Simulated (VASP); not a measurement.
These are PBEsol GGA, VASP's PBE PAW potentials (set 64) (plane waves; VASP 6.6.1) values and carry that method's errors. For the first row: Run with 520 eV cut-off, 10×10×10 Γ-centred mesh, first-order Methfessel-Paxton smearing of 0.10 eV, potentials Bi_d.

```
system   energy (eV/atom)
-------  ----------------
Bi (a7)           -4.3045
Bi atom           -1.4022
```

Atoms are spin-polarised in a large box without symmetry, with the spin fixed by Hund's rule, and may not be in the lowest state of each functional; no zero-point energy is added.  Spin-orbit coupling is left out, which shifts such energies by up to tenths of an eV for the heavy elements here.

Problem. Using the energies in the table, work out the cohesive energy per atom of Bi at this level, and compare it with the measured value.

Solution. The references average (2×(-1.4022))/2 = -1.4022 eV, so the cohesive energy is -1.4022 − (-4.3045) = 2.902 eV/atom. Measured: 2.180 eV/atom at 0 K (as given by Kittel, Introduction to Solid State Physics (2005); 0 K, 1 atm; zero-point vibration energy not added).

The solid is elemental Bi in the a7 structure.
